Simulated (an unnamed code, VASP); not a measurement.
**GeSe (puckered GeSe 3 layers, AB) in two plane-wave programs**

Aim: how closely do two programs agree when they are given the same cell, functional and k mesh? Of the first pair: The structure shown is the start of the unnamed-code relaxation below; VASP solves that cell, so the two are compared at the walk's first step.

Method: plane waves, with VASP 6.6.1 beside it; PBE with D3(BJ), in the unnamed code.

## Step 1: Set-up

The cell holds 12 atoms: 6 Ge and 6 Se. Cell: a = 4.260 Å, b = 3.980 Å, c = 58.588 Å, α = 90.0°, β = 90.0°, γ = 90.0°. Vacuum lies along c.

## Step 2: unnamed code: relaxation, PBE with D3(BJ)

The unnamed code runs on its default PAW (the set named soft_2) files.

The two programs are compared at the cell with which this relaxation starts, whose forces are those of its first step.

input.yaml

```yaml
crystal:
  lattice:
    - [4.26, 0.0, 0.0]
    - [0.0, 3.98, 0.0]
    - [0.0, 0.0, 58.5880000009]
  atoms:
    - { symbol: Ge, position: [0.06, 0.0, 0.3823308527] }
    - { symbol: Se, position: [0.44, 0.5, 0.3840376869] }
    - { symbol: Se, position: [0.94, 0.0, 0.4249334335] }
    - { symbol: Ge, position: [0.56, 0.5, 0.4266402676] }
    - { symbol: Ge, position: [0.06, 0.5, 0.4778452926] }
    - { symbol: Se, position: [0.44, 0.0, 0.4795521267] }
    - { symbol: Se, position: [0.94, 0.5, 0.5204478733] }
    - { symbol: Ge, position: [0.56, 0.0, 0.5221547074] }
    - { symbol: Ge, position: [0.06, 0.0, 0.5733597324] }
    - { symbol: Se, position: [0.44, 0.5, 0.5750665665] }
    - { symbol: Se, position: [0.94, 0.0, 0.6159623131] }
    - { symbol: Ge, position: [0.56, 0.5, 0.6176691473] }
  periodic: [true, true, false]
kpoints:
  mp_grid: { grid: [8, 8, 1] }
hamiltonian:
  xc: pbe
  dispersion: d3bj
scf:
  occupations: { method: fermi_dirac, width: 0.05 }
  convergence: { dr2_threshold: 1.0e-09 }
relax:
  f_tol: 0.004
  max_steps: 90
  cell: {}
output:
  write_potential: true
  write_density: true
  volumetric_format: npy
```

On the command line:

```sh
$ dft run input.yaml --threads 4 --pin off --max-ram 16384MiB --backend cpu --events-out ev --progress --plain --runs-dir out
```

Numbers of over 12 decimals in the logs are rounded to 6 here.

The program printed:

```text
Warning: relax.cell: scf.convergence.dr2_threshold = 1e-9 eV is looser than the 2.12063236957e-10 eV advised for a relaxation that steers and ends on the stress (1e-10 eV for each atom of the cell: 12, times the square of relax.cell.stress_2d_tol = 0.05 N/m over 23.8 Å (the atoms' height at the walk's start and 5 Å past either face), 2.102e-2 GPa, over a crystal's default 0.05). What an SCF threshold leaves in a stress goes as its square root, and in the free energy as the threshold itself, and one threshold admits the most on a small cell: [figures from the program's tests cut] Set scf.convergence.dr2_threshold to 2.12063236957e-10 eV or tighter. [rest of the remark cut]
Engine: dft, x86_64-unknown-linux-gnu
Pseudopotentials: kind: paw
Pseudopotential: Ge, paw, valence charge 14, recommended cutoff 420 eV (normal), Ge.paw
Pseudopotential: Se, paw, valence charge 16, recommended cutoff 420 eV (normal), Se.paw
Functional definition: PBE
  parameter kappa = 0.804
  parameter beta = 0.066725
  exchange = pbe_x(kappa = kappa, mu = beta*pi^2/3)
  correlation = pbe_c(beta = beta)
Crystal: 12 atoms, lattice volume = 993.348 Å³
Basis set: ecut = 420 eV, 19429 PW (Γ), exchange–correlation on 60×54×800 points (8 copies of the dense FFT grid, shifted against one another)
Bands: 108, of which v1, the nominal top of the filled ones, is band 90 counted from 1 (89 counted from 0)
Symmetry: 4 space group operations
Space group: Pmn21 (ITA 31), of the structure as read, at distance tolerance 1.0e-4 Å
k-points: 25 of 64 (time reversal used)
Non-local potential: Ge, projectors of the file, l = 0: 2, l = 1: 2, l = 2: 3, l = 3: 1
Non-local potential: Se, projectors of the file, l = 0: 2, l = 1: 2, l = 2: 3, l = 3: 1
PAW form: soft (Blöchl's): semilocal exchange-correlation on the pseudo side does not see the compensation charge
PAW one-centre angular grid: Ge, 590 points (default); XC on 64 Gauss nodes
PAW one-centre angular grid: Se, 590 points (default); XC on 64 Gauss nodes
Initial density: superposition of atomic densities (neutral atoms: chi_scale 0, normalization atom), corrected by the library's trained network
Initial wavefunctions: pseudopotential atomic-orbital guess
Functional: x = pbe(κ = 0.804, μ = 0.219515), c = pbe(β = 0.066725)
SCF iter   1: F=—  HF=-58590.531567 eV  |F-HF|=—  |Δ(HF+E_count)|=         —  Δρ=1.02e-3  dr2=5.46e-2  ethr=1.77e-3  ⟨swp⟩=9.1  Hψ=12024  notcnv=0  defer=46
preconditioner: auto → Resta (q_TF=auto, 2.052 Å⁻¹)  ε∞=2.0  [insulator: Δε(μ)=1.242 eV  Ē_g=9.161 eV  σ=0.050 eV  W_gap=1.00  n_scr=142 (ndim 8)  ℏωp=9.1 eV  f_vac=0.702  D(μ)=0.00/eV (n_scr^D=0)  ε∞_Penn≈2.0  vacuum switching on, ρ_ref=6.1e-3 e/Å³]
SCF iter   2: F=—  HF=-58590.524473 eV  |F-HF|=—  |Δ(HF+E_count)|=   7.09e-3  Δρ=8.56e-4  dr2=1.03e-1  ethr=3.03e-5  ⟨swp⟩=3.8  Hψ=5931  notcnv=0  defer=236
SCF iter   3: F=—  HF=-58590.515257 eV  |F-HF|=—  |Δ(HF+E_count)|=   9.22e-3  Δρ=3.94e-4  dr2=6.28e-3  ethr=3.03e-5  ⟨swp⟩=2.4  Hψ=3228  notcnv=0  defer=234
SCF iter   4: F=—  HF=-58590.515288 eV  |F-HF|=—  |Δ(HF+E_count)|=   3.08e-5  Δρ=1.38e-4  dr2=2.94e-4  ethr=3.49e-6  ⟨swp⟩=2.4  Hψ=2957  notcnv=0  defer=234
SCF iter   5: F=—  HF=-58590.515432 eV  |F-HF|=—  |Δ(HF+E_count)|=   1.44e-4  Δρ=3.85e-5  dr2=2.48e-5  ethr=1.64e-7  ⟨swp⟩=3.1  Hψ=3843  notcnv=0  defer=234
SCF iter   6: F=—  HF=-58590.515476 eV  |F-HF|=—  |Δ(HF+E_count)|=   4.40e-5  Δρ=1.54e-5  dr2=3.58e-6  ethr=1.38e-8  ⟨swp⟩=3.4  Hψ=5371  notcnv=0  defer=234
SCF iter   7: F=—  HF=-58590.515435 eV  |F-HF|=—  |Δ(HF+E_count)|=   4.06e-5  Δρ=5.33e-6  dr2=4.30e-7  ethr=1.99e-9  ⟨swp⟩=2.9  Hψ=5242  notcnv=0  defer=236
SCF iter   8: F=—  HF=-58590.515436 eV  |F-HF|=—  |Δ(HF+E_count)|=   4.70e-7  Δρ=1.60e-6  dr2=3.37e-8  ethr=2.39e-10  ⟨swp⟩=3.0  Hψ=5051  notcnv=0  defer=236
SCF iter   9: F=—  HF=-58590.515436 eV  |F-HF|=—  |Δ(HF+E_count)|=   4.15e-8  Δρ=5.81e-7  dr2=4.29e-9  ethr=1.87e-11  ⟨swp⟩=3.0  Hψ=5275  notcnv=0  defer=236
SCF iter  10: F=-58590.515436 eV  HF=-58590.515436 eV  |F-HF|=3.25e-9  |Δ(HF+E_count)|=   7.26e-9  Δρ=1.62e-7  dr2=1.82e-10  ethr=1.00e-12  ⟨swp⟩=10.1  Hψ=16387  notcnv=0
SCF 1 converged in 10 iterations: F = -58590.515436 eV  dr2 = 1.82e-10
  greatest PAW one-centre occupation: 1.000 electrons in one spin orbital (limit 2), on the Se atom at site 5 (counted from 0), in its partial waves of l = 2
[...]
dispersion: the relaxed geometry stands within reach of a switch of an atom's C6, across which e_disp changes (each atom's share, over what another start of this relaxation can change, by strains that relax.cell.fix and crystal.periodic leave, which move a neighbour at the mean distance by 0.05 Å at the most, and each atom moved with its periodic images by 0.025 Å at the most, and none along a coordinate that relax.constraints holds: site 3 (Ge), some 0.03 eV, crossed with nearer neighbours; site 4 (Ge), some 0.03 eV, crossed with nearer neighbours; site 7 (Ge), some 0.03 eV, crossed with nearer neighbours; [rest of the remark cut]
SCF converged after 7 iterations
Free energy (F): -58590.692482 eV
Harris-Foulkes:  -58590.692482 eV  (|F-HF|=1.59e-8)
Internal energy: -58590.692478 eV  (E = F + TS)
E sigma→0 (E₀):  -58590.692480 eV
Entropy (-TS):   -0.000003 eV (-0.000 meV/atom)
Fermi energy:    -4.111940 eV
--- Per-component energies (eV) ---
  E_band       = -5488.061131
  E_kinetic    = 1363.925626
  E_local      = -1617670.717621  (includes V_loc(G=0)·N_el)
  E_nonlocal   = -1089.532195
  E_hartree    = 806693.798617
  E_xc         = -1075.484475
  E_vxc        = -970.859474  (∫ρ·V_xc dr)
  E_paw        = -23556.855854  (= ΣΔE_a)
  E_vpaw       = -508.458683  (= ΣTr[D̂ρ^β])
  E_aug_tail   = -0.001798  (compensation charges beyond the density's cutoff)
  E_ewald      = 776747.948610
  E_disp       = -3.773388  (pairwise vdW)
  E_smearing   = -0.000003  (= −TS)
  E_closure    = -0.000000  (closes the sum)
  Σ components = -58590.692482   (vs F -58590.692482, Δ=0.00e0)
--- Forces (eV/Å), atoms counted from 1 ---
  atom   1  Ge    -0.00023143     0.00000000    -0.00004241
  atom   2  Se     0.00042935    -0.00000000    -0.00018900
  atom   3  Se     0.00045861     0.00000000     0.00023970
  atom   4  Ge    -0.00037708     0.00000000     0.00016446
  atom   5  Ge    -0.00035391     0.00000000     0.00009879
  atom   6  Se     0.00007335    -0.00000000    -0.00053494
  atom   7  Se     0.00007335    -0.00000000     0.00053494
  atom   8  Ge    -0.00035391     0.00000000    -0.00009879
  atom   9  Ge    -0.00037708     0.00000000    -0.00016446
  atom  10  Se     0.00045861     0.00000000    -0.00023970
  atom  11  Se     0.00042935    -0.00000000     0.00018900
  atom  12  Ge    -0.00023143     0.00000000     0.00004241
  max |Σ_I F_I| component: 2.23e-6 eV/Å
--- 2D stress c σ (N/m, compression-positive) ---
       -0.009576       0.000000       0.000000
        0.000000       0.002229       0.000000
        0.000000       0.000000       0.000000
  P = ½ c Tr σ = -0.0037 N/m
--- Band table (eV; the first three rows and the last of 25) ---
  k-point 0: bands = [... 86 lower, -6.1841, -5.2791, -5.1055, -5.0411, -3.5587, -2.6174, -2.0041, -1.9900, ... 14 higher]
  k-point 1: bands = [... 86 lower, -5.9752, -5.2779, -5.1055, -5.0573, -3.5478, -2.5791, -1.8015, -1.7249, ... 14 higher]
  k-point 2: bands = [... 86 lower, -5.5938, -5.4351, -5.2621, -5.2600, -3.3980, -2.9026, -2.6801, -2.6092, ... 14 higher]
  k-point 24: bands = [... 86 lower, -6.2726, -6.2726, -6.2199, -6.2199, -1.7220, -1.7220, -1.7109, -1.7109, ... 14 higher]
  the weakly bound empty levels are not read free of the cell's end (no_gap_told)
--- Relaxed structure (7 steps of the walk, 7 accepted, 1 SCFs on fresh bases) ---
  F+E_penalty+E_count = -58590.69248175 eV   max|allowed force component| = 5.349e-4 eV/Å   (the final SCF, on the basis selected at the relaxed cell)
  cell:  # Å, volume = 996.2901 Å³
    - [4.333081, 0, 0]
    - [0, 3.924464, 0]
    - [0, 0, 58.5880000009]
  atoms:
    - { symbol: Ge, position: [0.043587, 1.2575811851747976e-18, 0.383870] }
    - { symbol: Se, position: [0.448260, 0.5, 0.384420] }
    - { symbol: Se, position: [0.949798, 1.3464799511124588e-18, 0.426581] }
    - { symbol: Ge, position: [0.546283, 0.5, 0.427521] }
    - { symbol: Ge, position: [0.056122, 0.5, 0.477405] }
    - { symbol: Se, position: [0.455949, 0, 0.479447] }
    - { symbol: Se, position: [0.955949, 0.5, 0.520553] }
    - { symbol: Ge, position: [0.556122, 3.6009662225570927e-19, 0.522595] }
    - { symbol: Ge, position: [0.046283, -7.19991082590742e-19, 0.572479] }
    - { symbol: Se, position: [0.449798, 0.5, 0.573419] }
    - { symbol: Se, position: [0.948260, -3.1250356651418234e-19, 0.615580] }
    - { symbol: Ge, position: [0.543587, 0.5, 0.616130] }
```

Elapsed: 11 min, on 4 threads of Intel Xeon Platinum 8259CL at 2.50GHz (Skylake/Cascade Lake), shared host; peak memory 3.7 GiB.

In the SCF lines HF is the Harris–Foulkes energy and dr2 the Hartree energy of the density residual, in eV; the loop may stop once dr2 is under the threshold and the program's other checks hold. Hψ counts applications of the Hamiltonian.

[end of part 1 of 2]

[Lines on the potential files, build, host, timing and source positions are cut from VASP's logs without a mark.]

[Logs are printed without paths, hosts, clocks, repeated set-up lines and the standing remarks that a program may print on its own settings, such as how far it seeks lower states.]

[Hosts, paths, dates, database ids (printed as entryN), source tags and the programs' standing remarks are cut or masked in the printed files.]

[VASP runs that did not converge can be left out without a line of their own.]
